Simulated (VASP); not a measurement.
Band gaps of AgI (wurtzite) from VASP (PAW), without and with spin-orbit coupling. Semilocal levels are at their own relaxed cell, hybrids and mBJ at PBE's; 0.00 means no gap at that level.  Unless said otherwise, spin-orbit coupling is left out, though it shifts the bands of the heavy elements here.

The cell of the LDA run:

AgI is taken in the hexagonal space group P6₃mc (No. 186), the wurtzite structure, Pearson symbol hP4. Cell: a = 4.4840 Å, b = 4.4840 Å, c = 7.3260 Å, α = 90.00°, β = 90.00°, γ = 120.00°. Ag on 2b is coordinated by 4 I at 2.746 Å (tetrahedral). I on 2b sees 4 Ag at 2.746 Å (tetrahedral). (Neighbours: up to the widest gap in distance over summed covalent radii, below 1.35, at either atom; cation-cation and far metal-metal contacts left out.)

```tsv
level	gap without SOC (eV)	gap with SOC (eV)	shift (eV)
LDA	1.13	(withheld)	(withheld)
PBEsol	1.23	(withheld)	(withheld)
```

Q: Fill in the missing entries.

A: 
- LDA, gap with SOC (eV): 0.89
- LDA, shift (eV): -0.24
- PBEsol, gap with SOC (eV): 1.01
- PBEsol, shift (eV): -0.22

Only levels that ran to the end are used. Left out are those held back, those with too coarse a band path, GW runs whose mesh misses a band edge, hybrids' fits of cells that aren't cubic and levels without matching references; a question may draw on a part of the rest.

The compound is AgI in the wurtzite structure.
